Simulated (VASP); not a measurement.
Given:

```
MnN
1.0
    1.48834     0.85929     2.54728
   -1.48834     0.85929     2.54728
    0.00000    -1.71858     2.54728
Mn N
1 1
Direct
  0.76240   0.76240   0.76240
  0.23760   0.23760   0.23760
```
Starting moments (μB, in the order of the record's atoms Mn N): 4.0 0.0.

The numbers are results of PBEsol GGA, VASP's PBE PAW potentials (set 64) (plane waves; VASP), not measurements. Numerical set-up: 520 eV cut-off, 10×10×10 Γ-centred mesh, Gaussian smearing of 0.050 eV, potentials Mn_pv N.

Energy and stress use the plane-wave basis of the starting cell. The moments were started parallel, and other spin orders were not tried in this run.

Question: The ions, cell shape and volume are relaxed. Which structure does the run end with?

Answer: 
```
MnN
1.0
    1.43246     0.82703     2.33916
   -1.43246     0.82703     2.33916
    0.00000    -1.65406     2.33916
Mn N
1 1
Cartesian
  0.00000   0.00000   5.26332
  0.00000   0.00000   1.75417
```
Space group Fm-3m (225), at a tolerance of 0.03 Å. The cell ends with 2.72 μB, on the sites 2.61 0.05 μB.

Question: How do energy and volume change from the first to the last step?

Answer: The energy (σ→0) changes by -176.0 meV/atom and the volume by -14.9 %, in 14 ionic steps.

The structure was generated: MnN was put into the alpha-GeTe type (R3m), which need not be its known phase. This run relaxes it. It ends in space group Fm-3m. Symmetry was kept, so distortions that lower it aren't found.
